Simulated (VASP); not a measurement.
Input:

```xyz
4
Lattice="3.8082 0.0000 0.0000 0.0000 3.8082 0.0000 0.0000 0.0000 3.8082" Properties=species:S:1:pos:R:3 pbc="T T T"
W      0.0000     0.0000     0.0000
O      0.0000     0.0000     1.9041
O      1.9041     0.0000     0.0000
O      0.0000     1.9041     0.0000
```

Level of theory: PBEsol GGA, VASP's PBE PAW potentials (set 64) (plane waves; VASP). Run with 650 eV cut-off, 5×5×5 Γ-centred mesh, Gaussian smearing of 0.050 eV, potentials W_sv O.

### Question
Give the elastic stiffness tensor with the ions relaxed (GPa, in the frame of the cell).

### Answer

```json
[
 {"": "xx", "xx": "650", "yy": "45.4", "zz": "45.4", "yz": "0.0", "xz": "0.0", "xy": "0.0"},
 {"": "yy", "xx": "45.4", "yy": "650", "zz": "45.4", "yz": "0.0", "xz": "0.0", "xy": "0.0"},
 {"": "zz", "xx": "45.4", "yy": "45.4", "zz": "650", "yz": "0.0", "xz": "0.0", "xy": "0.0"},
 {"": "yz", "xx": "0.0", "yy": "0.0", "zz": "0.0", "yz": "69.6", "xz": "0.0", "xy": "0.0"},
 {"": "xz", "xx": "0.0", "yy": "0.0", "zz": "0.0", "yz": "0.0", "xz": "69.6", "xy": "0.0"},
 {"": "xy", "xx": "0.0", "yy": "0.0", "zz": "0.0", "yz": "0.0", "xz": "0.0", "xy": "69.6"}
]
```

### Question
Estimate the Hill bulk modulus, Hill shear modulus, Young's modulus, Poisson's ratio.

### Answer

```yaml
hill_bulk_modulus: 247 GPa
hill_shear_modulus: 1320 kbar
Young's modulus: 3350 kbar
Poisson's ratio: 0.274
```

The structure comes from a computed database's WO3 entry (Pm-3m); how it stands against other phases isn't given here. It was relaxed first.
